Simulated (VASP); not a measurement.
All values below come from PBEsol GGA with spin-orbit coupling, VASP's PBE PAW potentials (set 64) (plane waves; VASP).

Input for VASP

**INCAR**
```
SYSTEM = HgO
PREC = Accurate
ENCUT = 520
EDIFF = 1E-6
NELM = 100
ALGO = Normal
LREAL = .FALSE.
LASPH = .TRUE.
ISMEAR = 0
SIGMA = 0.05
GGA = PS
LMAXMIX = 6
LWAVE = .FALSE.
LCHARG = .FALSE.
LSORBIT = .TRUE.
MAGMOM = 0 0 0 0 0 0 0 0 0 0 0 0 0 0 0 0 0 0
GGA_COMPAT = .FALSE.
```

POSCAR:
```
HgO
1
    3.5974708826     0.0000000000    -0.0000000000
   -1.7987354413     3.1155010018     0.0000000000
    0.0000000000    -0.0000000000     8.7318934675
Hg O
3 3
Direct
  0.2464021626   0.2464021626   0.5000000000
  0.7535978374   0.0000000000   0.8333330000
  0.0000000000   0.7535978374   0.1666670000
  0.5340392184   0.5340392184   0.0000000000
  0.4659607816   0.0000000000   0.3333330000
  1.0000000000   0.4659607816   0.6666670000
```

**KPOINTS**
```
Automatic mesh
0
Gamma
7 7 3
0 0 0
```

KPOINTS_OPT:
```
k-points along high-symmetry lines
5
Line-mode
Reciprocal
  0.000000   0.000000   0.000000 ! GAMMA
  0.500000   0.000000   0.000000 ! M

  0.500000   0.000000   0.000000 ! M
  0.333333   0.333333   0.000000 ! K

  0.333333   0.333333   0.000000 ! K
  0.000000   0.000000   0.000000 ! GAMMA

  0.000000   0.000000   0.000000 ! GAMMA
  0.000000   0.000000   0.500000 ! A

  0.000000   0.000000   0.500000 ! A
  0.500000   0.000000   0.500000 ! L

  0.500000   0.000000   0.500000 ! L
  0.333333   0.333333   0.500000 ! H

  0.333333   0.333333   0.500000 ! H
  0.000000   0.000000   0.500000 ! A

  0.500000   0.000000   0.500000 ! L
  0.500000   0.000000   0.000000 ! M

  0.333333   0.333333   0.500000 ! H
  0.333333   0.333333   0.000000 ! K
```

POTCAR, in this order: Hg O (PBE.64 set). Program: vasp_ncl.

Output

OSZICAR:
```
       N       E                     dE             d eps       ncg     rms          rms(c)
DAV:   1     0.499967173770E+03    0.49997E+03   -0.28436E+04  3712   0.166E+03
DAV:   2     0.151943279441E+02   -0.48477E+03   -0.46417E+03  4000   0.440E+02
DAV:   3    -0.241299108859E+02   -0.39324E+02   -0.38681E+02  4304   0.125E+02
DAV:   4    -0.249057369674E+02   -0.77583E+00   -0.77301E+00  4080   0.185E+01
DAV:   5    -0.249151941476E+02   -0.94572E-02   -0.94543E-02  4224   0.184E+00    0.263E+01
DAV:   6    -0.200950478699E+02    0.48201E+01   -0.21341E+01  5592   0.580E+01    0.175E+01
DAV:   7    -0.200935022520E+02    0.15456E-02   -0.36795E+00  3728   0.149E+01    0.108E+01
DAV:   8    -0.201268346253E+02   -0.33332E-01   -0.16123E+00  3928   0.831E+00    0.382E+00
DAV:   9    -0.200075869362E+02    0.11925E+00   -0.28616E-01  5672   0.499E+00    0.101E+00
DAV:  10    -0.200025873803E+02    0.49996E-02   -0.97358E-02  4000   0.201E+00    0.290E-01
DAV:  11    -0.200024053288E+02    0.18205E-03   -0.46992E-03  4064   0.686E-01    0.218E-01
DAV:  12    -0.200024516463E+02   -0.46318E-04   -0.58675E-04  4152   0.181E-01    0.864E-02
DAV:  13    -0.200024441734E+02    0.74729E-05   -0.43924E-05  4072   0.441E-02    0.629E-02
DAV:  14    -0.200024334204E+02    0.10753E-04   -0.14886E-04  4136   0.838E-02    0.274E-02
DAV:  15    -0.200024321224E+02    0.12980E-05   -0.88448E-06  3872   0.230E-02    0.114E-02
DAV:  16    -0.200024318011E+02    0.32133E-06   -0.68241E-07  2328   0.584E-03
   1 F= -.20002432E+02 E0= -.20002432E+02  d E =-.362587E-12  mag=    -0.0000    -0.0000    -0.0000
       N       E                     dE             ncg
       N       E                     dE             ncg
```

OUTCAR:
```
------------------------ aborting loop because EDIFF is reached ----------------------------------------
  FORCE on cell =-STRESS in cart. coord.  units (eV):
  Direction    XX          YY          ZZ          XY          YZ          ZX
  --------------------------------------------------------------------------------------
  Total       -0.1759918     -0.1759918     -0.4665435      0.0000000     -0.0000000     -0.0000000
  in kB       -2.8811732     -2.8811729     -7.6378147      0.0000000     -0.0000000     -0.0000000
  external PRESSURE =      -4.4667202 kB  Pullay stress =       0.0000000 kB
  volume of cell :       97.87
      direct lattice vectors                 reciprocal lattice vectors
     3.597470883  0.000000000  0.000000000     0.277973063  0.160487832  0.000000000
    -1.798735441  3.115501002  0.000000000     0.000000000  0.320975663  0.000000000
     0.000000000  0.000000000  8.731893468     0.000000000  0.000000000  0.114522698
  FREE ENERGIE OF THE ION-ELECTRON SYSTEM (eV)
  ---------------------------------------------------
  free  energy   TOTEN  =       -20.0024318011 eV

  energy  without entropy=      -20.0024318011  energy(sigma->0) =      -20.00243180

 Ion:    1  E_soc:     -0.5375377

 Ion:    2  E_soc:     -0.5375377

 Ion:    3  E_soc:     -0.5375377

 Ion:    4  E_soc:     -0.0001579

 Ion:    5  E_soc:     -0.0001579

 Ion:    6  E_soc:     -0.0001579
```
(Selected blocks of OUTCAR.)

Without a dispersion term in the relaxation, distances and binding between the weakly bound layers, chains or molecules are unreliable, and so is what depends on them.

The structure comes from a computed database's HgO entry (P3_121); how it stands against other phases isn't given here. It was relaxed first.
